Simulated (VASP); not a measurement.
VASP runs on CdSe (space group P6_3mc) share one base input (PBE GGA, plane waves, VASP's PBE PAW potentials (set 64)) and change the settings named in each case.

KPOINTS:
```
Automatic
0
G
 5 5 3
0.5 0.5 0.5
```

POSCAR:
```
CdSe
1
    4.2548220000     0.0000000000     0.0000000000
   -2.1274110000     3.6847840000     0.0000000000
    0.0000000000     0.0000000000     6.9409530000
Cd Se
2 2
Direct
  0.6666670000   0.3333330000   0.4999500000
  0.3333330000   0.6666670000   0.9999500000
  0.6666670000   0.3333330000   0.8759100000
  0.3333330000   0.6666670000   0.3759100000
```

**INCAR**
```
SYSTEM = CdSe
PREC = Accurate
ENCUT = 300
EDIFF = 1E-6
NELM = 100
ALGO = Normal
LREAL = .FALSE.
LASPH = .TRUE.
ISMEAR = 0
SIGMA = 0.01
GGA = PE
LMAXMIX = 4
LWAVE = .FALSE.
LCHARG = .FALSE.
ISIF = 2
```

POTCAR, in this order: Cd Se (PBE.64 set). Program: vasp_std.

| change | E(σ→0) (eV/atom) | pressure (GPa) | −TS (eV) |
|---|---|---|---|
| base run | -2.7075 | 5.25 | 0.0000 |
| EDIFF = 1E-09, ENCUT = 420, KPOINTS 7×7×5 Γ-centred mesh shifted by (0.5, 0.5, 0.5) | -2.7071 | 5.01 | 0.0000 |
| EDIFF = 1E-04, ENCUT = 240, GGA removed, KPOINTS 6×6×6 Γ-centred mesh shifted by (0.5, 0.5, 0.5), POTCAR Cd Se (LDA.64 set) | -3.3533 | -8.10 | 0.0000 |
| ENCUT = 150, GGA removed, ISMEAR = -1, SIGMA = 0.5, KPOINTS 2×2×2 Γ-centred mesh shifted by (0.5, 0.5, 0.5), POTCAR Cd Se (LDA.64 set) | 1.0214 | -249.72 | -0.3873 |
| EDIFF = 1E-04, ENCUT = 180, ISMEAR = -1, SIGMA = 0.5, KPOINTS 6×6×6 Γ-centred mesh shifted by (0.5, 0.5, 0.5) | -1.7694 | -88.37 | -0.3789 |
| ENCUT = 210, KPOINTS 4×4×4 Γ-centred mesh shifted by (0.5, 0.5, 0.5) | -2.5474 | -26.15 | 0.0000 |
| EDIFF = 1E-03, ENCUT = 150, KPOINTS 4×4×4 Γ-centred mesh shifted by (0.5, 0.5, 0.5) | 1.5136 | -238.12 | 0.0000 |
| AEXX = 0.2, AGGAC = 0.81, AGGAX = 0.72, ALDAC = 0.19, GGA = B3, HFRCUT = -1, ISYM = 3, LHFCALC = .TRUE., PRECFOCK = Fast, KPOINTS 4×4×4 Γ-centred mesh shifted by (0.5, 0.5, 0.5) | -3.3052 | – | 0.0000 |
| AEXX = 0.25, HFSCREEN = 0.2, ISYM = 3, LHFCALC = .TRUE., PRECFOCK = Fast, KPOINTS 2×2×2 Γ-centred mesh shifted by (0.5, 0.5, 0.5) | -3.4829 | 3.37 | 0.0000 |
 Energies of different potentials or functionals have different zeros.  At 300 eV the pressure can carry a Pulay error. In the rows at 150 to 240 eV the large negative pressures come mostly from the low cutoff, not from the crystal, and the energies at 150 to 210 eV are far from converged too.

Left out are runs that ran out of time, are held back, or changed the cell or the kind of run, fixed moments of cells without a moment, rows past the twelfth, gaps on odd meshes, pressures of charged cells and columns that move by less than the noise.

The structure comes from a computed database's CdSe entry; how it stands against other phases isn't given here. The cell was not relaxed at this level, its lattice was scaled by up to 2.5 %.
